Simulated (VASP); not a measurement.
Input for VASP

**INCAR**
```
SYSTEM = NaF
PREC = Accurate
ENCUT = 520
EDIFF = 1E-6
NELM = 100
ALGO = Normal
LREAL = .FALSE.
LASPH = .TRUE.
ISMEAR = 0
SIGMA = 0.05
LWAVE = .FALSE.
LCHARG = .FALSE.
ISIF = 2
METAGGA = R2SCAN
LEPSILON = .TRUE.
```

### KPOINTS
```
Automatic mesh
0
Gamma
7 7 7
0 0 0
```

File POSCAR:
```
NaF
1
    0.0000000000     2.3150000000     2.3150000000
    2.3150000000     0.0000000000     2.3150000000
    2.3150000000     2.3150000000     0.0000000000
Na F
1 1
Direct
  0.0000000000   0.0000000000   0.0000000000
  0.5000000000   0.5000000000   0.5000000000
```

POTCAR, in this order: Na_pv F (PBE.64 set). Program: vasp_std.

Task: This run stops with an error. From the input, find the fault and mend it.

Result: The cause: LEPSILON was set with a meta-GGA. VASP stops with an error: You have switched on METAGGA and linear-response routines. This combination is currently not supported. If you have selected LEPSILON=.TRUE., you can try using LCALCEPS=.TRUE. instead. In all other cases, VASP will stop. SOOO sorry... ----> I REFUSE TO CONTINUE WITH THIS SICK JOB ... BYE!!! <---- To mend it, use a GGA with LEPSILON, or finite fields (LCALCEPS) with the meta-GGA. The plain static run on this cell (PBE GGA, plane waves, VASP's PBE PAW potentials (set 64)) converges, and its OSZICAR ends with
```
   1 F= -.85605518E+01 E0= -.85605518E+01  d E =-.556038E-19
```

The compound is NaF in the rock salt structure. The cell was not relaxed at this level.
